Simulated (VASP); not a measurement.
Question: What does PBE GGA, VASP's PBE PAW potentials (set 64) (VASP) give for BPO$_{4}$ (sg82)?

Answer: 
```yaml
space_group: I-4 (82)
cell: a = 4.4289 Å, b = 4.4289 Å, c = 6.7231 Å, α = 90.00°, β = 90.00°, γ = 90.00°
volume_per_atom: 10.99 Å³/atom
density: 2.66 g/cm³
```

The compound is BPO4 in the sg82 structure. It was relaxed first, which changed the volume by +5 %. Symmetry was kept, so distortions that lower it aren't found.
